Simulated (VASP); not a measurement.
MgO (rock salt): the PBEsol gap over mesh and path against the volume, with the cell scaled uniformly; the unscaled cell, which is near PBEsol's equilibrium but not relaxed, is at 9.327 Å³/atom. VASP (PAW), 520 eV cut-off, 12×12×12 Γ-centred mesh, Gaussian smearing of 0.050 eV, potentials Mg O.  Fit the value as a straight line in ln V.

```tsv
V (Å³/atom)	PBEsol gap over mesh and path (eV)
8.488	5.618
8.768	5.272
9.047	4.949
9.327	4.648
9.607	4.368
9.887	4.106
```

Question: Fit the rows as the text says and predict the value at 8.208.

Answer: The slope against ln V is -9.91 eV, the volume deformation potential of this gap. The line misses the rows by up to 0.020 and gives 5.931 at 8.208. The run gave 5.990, +0.059 from the line, so the form doesn't hold that far.

Left out are failed runs and those whose mesh is unfit for this quantity.

The compound is MgO in the rock salt structure. The cell was not relaxed at this level.
